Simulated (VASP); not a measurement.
# MgSnP2 (P-4m2) in VASP: notebook

MgSnP2 is run at these levels: PBEsol; tasks: single point.

All numbers are computed with VASP 6.6.1; they aren't measurements. Logs are shortened: lines on timing, memory, paths and dates and some standing lists are left out, and cuts for length are marked.

### Step 1. The cell of the first run

It takes space group P-4m2 (No. 115, tetragonal). Conventional cell: a = 4.085 Å, b = 4.085 Å, c = 5.970 Å, α = 90.00°, β = 90.00°, γ = 90.00°. Mg (site symmetry -4m2) has 4 P at 2.52 Å within 3.3 Å. Within 3.3 Å of P (site symmetry 2mm) lie 2 Mg at 2.52 Å and 2 Sn at 2.53 Å. Within 3.3 Å of Sn (site symmetry -4m2) lie 4 P at 2.53 Å.

### Step 2. Single point, PBEsol

Contents of INCAR:

```
SYSTEM = MgSnP2
PREC = Accurate ; ENCUT = 520
EDIFF = 1E-6 ; ISMEAR = 0
SIGMA = 0.01 ; LREAL = .FALSE.
LASPH = .TRUE. ; NELM = 100
ALGO = Normal ; ISIF = 2
LWAVE = .FALSE. ; LCHARG = .TRUE.
GGA = PS ; LELF = .TRUE.
LVHAR = .TRUE. ; NBANDS = 21
```

Contents of KPOINTS:

```
Automatic mesh
0
G
  4 4 4
  0 0 0
```

Contents of POSCAR:

```
MgSnP2
1.0
    4.0847604115      0.0000000000      0.0000000000
    0.0000000000      4.0847604115      0.0000000000
    0.0000000000      0.0000000000      5.9698508676
Mg P Sn
1 2 1
Direct
    0.0000000000      0.0000000000      0.0000000000
    0.0000000000      0.5000000000      0.2485162027
    0.5000000000      0.0000000000      0.7514837973
    0.5000000000      0.5000000000      0.5000000000
```

Potentials or basis: VASP PAW PBE potentials, release 64 (Mg, P, Sn_d).

On the command line:

```bash
cat potpaw_PBE.64/Mg/POTCAR potpaw_PBE.64/P/POTCAR potpaw_PBE.64/Sn_d/POTCAR > POTCAR
mpirun -np 1 vasp_std > vasp.out
```

OUTCAR:

```text
SYSTEM = MgSnP2
   PREC = Accurate
   ENCUT = 520
   EDIFF = 1E-6
   ISMEAR = 0
   LREAL = .FALSE.
   LASPH = .TRUE.
   NELM = 100
   ISIF = 2
   GGA = PS

 ion  position               nearest neighbor table
   1  0.000  0.000  0.000-   2 2.52   3 2.52   2 2.52   3 2.52
   2  0.000  0.500  0.249-   1 2.52   1 2.52   4 2.53   4 2.53
   3  0.500  0.000  0.751-   1 2.52   1 2.52   4 2.53   4 2.53
   4  0.500  0.500  0.500-   2 2.53   3 2.53   3 2.53   2 2.53

  LATTYP: Found a simple tetragonal cell.
 ALAT       =     4.0847604115
 C/A-ratio  =     1.4614935189

  Lattice vectors:

 A1 = (   4.0847604115,   0.0000000000,   0.0000000000)
 A2 = (   0.0000000000,   4.0847604115,   0.0000000000)
 A3 = (   0.0000000000,   0.0000000000,   5.9698508676)

Analysis of symmetry for initial positions (statically):
=====================================================================
 Subroutine PRICEL returns:
 Original cell was already a primitive cell.

 Routine SETGRP: Setting up the symmetry group for a
 simple tetragonal supercell.

 Subroutine GETGRP returns: Found  8 space group operations
 (whereof  8 operations were pure point group operations)
 out of a pool of 16 trial point group operations.

The static configuration has the point symmetry D_2d.

Analysis of symmetry for dynamics (positions and initial velocities):
=====================================================================
 Subroutine PRICEL returns:
 Original cell was already a primitive cell.

 Routine SETGRP: Setting up the symmetry group for a
 simple tetragonal supercell.

 Subroutine GETGRP returns: Found  8 space group operations
 (whereof  8 operations were pure point group operations)
 out of a pool of 16 trial point group operations.

The dynamic configuration has the point symmetry D_2d.

 Subroutine INISYM returns: Found  8 space group operations
 (whereof  8 operations are pure point group operations),
 and found     1 'primitive' translations

----------------------------------------------------------------------------------------

                                     Primitive cell

  volume of cell :      99.6086

  direct lattice vectors                    reciprocal lattice vectors
     4.084760411  0.000000000  0.000000000     0.244812400  0.000000000  0.000000000
     0.000000000  4.084760411  0.000000000     0.000000000  0.244812400  0.000000000
     0.000000000  0.000000000  5.969850868     0.000000000  0.000000000  0.167508372

  length of vectors
     4.084760411  4.084760411  5.969850868     0.244812400  0.244812400  0.167508372

  position of ions in fractional coordinates (direct lattice)
     0.000000000  0.000000000  0.000000000
     0.000000000  0.500000000  0.248516203
     0.500000000  0.000000000  0.751483797
     0.500000000  0.500000000  0.500000000

  ion indices of the primitive-cell ions
   primitive index   ion index
                 1           1
                 2           2
                 3           3
                 4           4

----------------------------------------------------------------------------------------

 KPOINTS: Automatic mesh

Automatic generation of k-mesh.
 Grid dimensions read from file:
 generate k-points for:    4    4    4

 Generating k-lattice:

  Cartesian coordinates                     Fractional coordinates (reciprocal lattice)
     0.061203100  0.000000000  0.000000000     0.250000000  0.000000000  0.000000000
     0.000000000  0.061203100  0.000000000     0.000000000  0.250000000  0.000000000
     0.000000000  0.000000000  0.041877093     0.000000000  0.000000000  0.250000000

  Length of vectors
     0.061203100  0.061203100  0.041877093

  Shift w.r.t. Gamma in fractional coordinates (k-lattice)
     0.000000000  0.000000000  0.000000000

 Subroutine IBZKPT returns following result:
 ===========================================

 Found     18 irreducible k-points:

 Following reciprocal coordinates:
            Coordinates               Weight
  0.000000  0.000000  0.000000      1.000000
  0.250000  0.000000  0.000000      4.000000
  0.500000  0.000000  0.000000      2.000000
  0.250000  0.250000  0.000000      4.000000
  0.500000  0.250000  0.000000      4.000000
  0.500000  0.500000  0.000000      1.000000
[... 10 lines left out ...]
  0.500000  0.250000  0.500000      4.000000
  0.500000  0.500000  0.500000      1.000000
   k-points           NKPTS =     18   k-points in BZ     NKDIM =     18   number of bands    NBANDS=     21
   number of dos      NEDOS =    301   number of ions     NIONS =      4
   total plane-waves  NPLWV =  43200
   dimension x,y,z NGX =    30 NGY =   30 NGZ =   48
   dimension x,y,z NGXF=    60 NGYF=   60 NGZF=   96
   ions per type =               1   2   1
   NGX,Y,Z   is equivalent  to a cutoff of  12.21, 12.21, 13.37 a.u.
   NGXF,Y,Z  is equivalent  to a cutoff of  24.42, 24.42, 26.73 a.u.
 SYSTEM =  MgSnP2
   PREC   = accura    normal or accurate (medium, high low for compatibility)
   ISTART =      0    job   : 0-new  1-cont  2-samecut
   ICHARG =      2    charge: 1-file 2-atom 10-const
   ISPIN  =      1    spin polarized calculation?
   LNONCOLLINEAR =      F non collinear calculations
   LSORBIT =      F    spin-orbit coupling
   LASPH  =      T    aspherical Exc in radial PAW
   ENCUT  =  520.0 eV  38.22 Ry    6.18 a.u.   7.59  7.59 11.10*2*pi/ulx,y,z
   NELM   =    100;   NELMIN=  2; NELMDL= -5     # of ELM steps
   EDIFF  = 0.1E-05   stopping-criterion for ELM
   LREAL  =      F    real-space projection
   EDIFFG = 0.1E-04   stopping-criterion for IOM
   NSW    =      0    number of steps for IOM
   IBRION =     -1    ionic relax: 0-MD 1-quasi-New 2-CG
   NFREE  =      0    steps in history (QN), initial steepest desc. (CG)
   ISIF   =      2    stress and relaxation
   ISYM   =      2    0-nonsym 1-usesym 2-fastsym
   POTIM  = 0.5000    time-step for ionic-motion
   TEBEG  =    0.0;   TEEND  =   0.0 temperature during run
   PSTRESS=    0.0 pullay stress
   NELECT =      26.0000    total number of electrons
   NUPDOWN=      -1.0000    fix difference up-down
   EMIN   =  10.00;   EMAX   =-10.00  energy-range for DOS
   EFERMI =   0.00;   METHOD = LEGACY
   ISMEAR =     0;   SIGMA  =   0.01  broadening in eV -4-tet -1-fermi 0-gaus
   EFERMI_NEDOS =   21; number of points for ismear=-14 and -15
   IALGO  =     38    algorithm
   IMIX   =      4    mixing-type and parameters
     AMIX     =   0.40;   BMIX     =  1.00
     AMIX_MAG =   1.60;   BMIX_MAG =  1.00
  volume/ion in A,a.u.               =      24.90       168.05
  Fermi-wavevector in a.u.,A,eV,Ry     =   1.046246  1.977118 14.893349  1.094630
  Thomas-Fermi vector in A             =   2.181076
   LORBIT       =      0    0 simple, 1 ext, 2 COOP (PROOUT), +10 PAW based schemes
   GGA     = PS    functional components
   LHFCALC =     F    Hartree Fock is set to
   AEXX    =    0.0000 exact exchange contribution
   IVDW    =     0    specifies the selected vdW correction
   LEPSILON=     F    determine dielectric tensor
   LRPA    =     F    only Hartree local field effects (RPA)
 non-spin polarized calculation
 Gauss-broadening in eV      SIGMA  =   0.01
  energy-cutoff  :      520.00
  volume of cell :       99.61
 maximum number of plane-waves:      2711
   NGX = 15   NGY = 15   NGZ = 23

 number of electron      25.9999992 magnetization

 Free energy of the ion-electron system (eV)
  ---------------------------------------------------
  ext. energy  EPLUGINS =         0.00000000
  ---------------------------------------------------
  free energy    TOTEN  =       -18.49666779 eV

  energy without entropy =      -18.49666779  energy(sigma->0) =      -18.49666779

 E-fermi :   3.8505     XC(G=0):  -9.0066

 val. band max:        3.8074414422   @ k =   0.0000   0.0000   0.0000
 cond. band min:       4.3431737130   @ k =   0.0000   0.0000   0.0000
 fundamental gap:      0.5357322708
 Fermi energy:         3.8505271750

 k-point     1 :       0.0000    0.0000    0.0000
  band No.  band energies     occupation
      1     -17.4494      2.00000
      2     -17.4332      2.00000
      3     -17.4332      2.00000
      4     -17.4053      2.00000
      5     -17.3552      2.00000
      6      -7.7004      2.00000
[... 13 lines left out ...]
     20      12.2353      0.00000
     21      12.3870      0.00000

 k-point     2 :       0.2500    0.0000    0.0000
  band No.  band energies     occupation
      1     -17.4459      2.00000
      2     -17.4333      2.00000
      3     -17.4328      2.00000
      4     -17.4004      2.00000
      5     -17.3586      2.00000
      6      -7.3007      2.00000
[... 13 lines left out ...]
     20      11.3303      0.00000
     21      11.3740      0.00000

 k-point     3 :       0.5000    0.0000    0.0000
  band No.  band energies     occupation
      1     -17.4511      2.00000
      2     -17.4324      2.00000
      3     -17.4274      2.00000
      4     -17.3928      2.00000
      5     -17.3620      2.00000
      6      -6.6126      2.00000
[... 13 lines left out ...]
     20      10.0813      0.00000
     21      10.6050      0.00000
[... 313 lines left out ...]
 k-point    17 :       0.5000    0.2500    0.5000
  band No.  band energies     occupation
      1     -17.4507      2.00000
      2     -17.4425      2.00000
      3     -17.4093      2.00000
      4     -17.3919      2.00000
      5     -17.3660      2.00000
      6      -6.0942      2.00000
[... 13 lines left out ...]
     20      10.6499      0.00000
     21      11.1558      0.00000

 k-point    18 :       0.5000    0.5000    0.5000
  band No.  band energies     occupation
      1     -17.4501      2.00000
      2     -17.4501      2.00000
      3     -17.3940      2.00000
      4     -17.3908      2.00000
      5     -17.3699      2.00000
      6      -5.3352      2.00000
[... 13 lines left out ...]
     20      10.1041      0.00000
     21      10.1362      0.00000

------------------------ aborting loop because EDIFF is reached ----------------------------------------

  FORCE on cell =-STRESS in cart. coord.  units (eV):
  Direction    XX          YY          ZZ          XY          YZ          ZX
  --------------------------------------------------------------------------------------
  -------------------------------------------------------------------------------------
  Total       -0.1560240     -0.1560240     -0.4551202      0.0000000      0.0000000     -0.0000000
  in kB       -2.5096047     -2.5096047     -7.3204875      0.0000000      0.0000000     -0.0000000
  external PRESSURE =      -4.1132323 kB  Pullay stress =       0.0000000 kB

 VOLUME and BASIS-vectors are now :
 -----------------------------------------------------------------------------
  energy-cutoff  :      520.00
  volume of cell :       99.61
      direct lattice vectors                 reciprocal lattice vectors
     4.084760411  0.000000000  0.000000000     0.244812400  0.000000000  0.000000000
     0.000000000  4.084760411  0.000000000     0.000000000  0.244812400  0.000000000
     0.000000000  0.000000000  5.969850868     0.000000000  0.000000000  0.167508372

 POSITION                                       TOTAL-FORCE (eV/Angst)
 -----------------------------------------------------------------------------------
      0.00000      0.00000      0.00000         0.000000      0.000000      0.000000
      0.00000      2.04238      1.48360        -0.000000      0.000000     -0.012587
      2.04238      0.00000      4.48625        -0.000000      0.000000      0.012587
      2.04238      2.04238      2.98493        -0.000000     -0.000000      0.000000
 -----------------------------------------------------------------------------------
    total drift:                                0.000000      0.000000      0.000000

  FREE ENERGIE OF THE ION-ELECTRON SYSTEM (eV)
  ---------------------------------------------------
  free  energy   TOTEN  =       -18.4966677881 eV

  energy  without entropy=      -18.4966677881  energy(sigma->0) =      -18.49666779
```

Wall time 28 s (1 thread of Intel Xeon Platinum 8259CL at 2.50GHz (Skylake/Cascade Lake), shared host); peak memory 0.21 GiB.

What came out:

```
Free energy            : -18.4967 eV
Pressure               : -0.4 GPa
Largest force          : 0.013 eV/Å
Band gap on the k mesh : 0.54 eV, direct
```

Forces in eV/Å, atoms in the order of the input:
```
Mg   0.000  0.000  0.000
P    0.000  0.000 -0.013
P    0.000  0.000  0.013
Sn   0.000  0.000  0.000
```

Stress tensor (GPa, compression positive):
```
-0.25  0.00  0.00
 0.00 -0.25  0.00
 0.00  0.00 -0.73
```

Caveat: the PAW data sets were made with another functional, which shifts forces and pressure a little; spin-orbit coupling is left out, which moves the levels of the heavy elements. A k mesh can miss the band edges.

### Step 3. Single point, PBEsol

Contents of INCAR:

```
PREC = Accurate
ENCUT = 520
EDIFF = 1E-7
ISMEAR = -1
SIGMA = 0.001
LREAL = F
LASPH = T
NELM = 100
ALGO = Normal
ISIF = 2
LWAVE = F
LCHARG = T
GGA = PS
LELF = T
LVHAR = T
NBANDS = 21
```

Contents of KPOINTS:

```
Automatic mesh
0
Gamma
  4 4 4
```

POSCAR is that of step 2.

Potentials or basis: VASP PAW PBE potentials, release 64 (Mg, P, Sn_d).

On the command line:

```bash
cat potpaw_PBE.64/Mg/POTCAR potpaw_PBE.64/P/POTCAR potpaw_PBE.64/Sn_d/POTCAR > POTCAR
mpirun -np 1 vasp_std > vasp.out
```

It took 32 s on 1 thread of Intel Xeon Platinum 8259CL at 2.50GHz (Skylake/Cascade Lake), shared host; peak memory 0.21 GiB.

Results (log left out):

```yaml
Free_energy: -18.4967 eV
Pressure: -0.4 GPa
Largest_force: 0.013 eV/Å
Band_gap_on_the_k_mesh: 0.54 eV, direct
```

Forces in eV/Å, atoms in the order of the input:
```
Mg   0.000  0.000  0.000
P    0.000  0.000 -0.013
P    0.000  0.000  0.013
Sn   0.000  0.000  0.000
```

Stress tensor (GPa, compression positive):
```
-0.24  0.00  0.00
 0.00 -0.24  0.00
 0.00  0.00 -0.72
```

Levels at points of the mesh, in eV from the valence-band top:
| k point | band 10 | band 11 | band 12 | band 13 | band 14 | band 15 | band 16 | band 17 |
| --- | --- | --- | --- | --- | --- | --- | --- | --- |
| (0.00, 0.00, 0.00) | -2.25 | -0.34 | 0.00 | 0.00 | 0.54 | 1.32 | 3.33 | 4.14 |
| (0.50, 0.00, 0.00) | -2.75 | -2.72 | -1.58 | -0.25 | 1.95 | 4.41 | 4.55 | 4.63 |
| (0.50, 0.50, 0.00) | -3.10 | -2.29 | -2.29 | -1.31 | 1.14 | 1.57 | 1.57 | 3.65 |
| (0.00, 0.00, 0.50) | -1.99 | -1.99 | -0.61 | -0.61 | 1.73 | 2.00 | 3.69 | 4.60 |
| (0.50, 0.00, 0.50) | -1.52 | -1.32 | -0.77 | -0.23 | 0.64 | 3.18 | 3.86 | 4.09 |
| (0.50, 0.50, 0.50) | -2.77 | -2.75 | -2.75 | -2.18 | 3.40 | 3.74 | 3.74 | 5.07 |

Caveat: the PAW data sets were made with another functional, which shifts forces and pressure a little; spin-orbit coupling is left out, which moves the levels of the heavy elements.
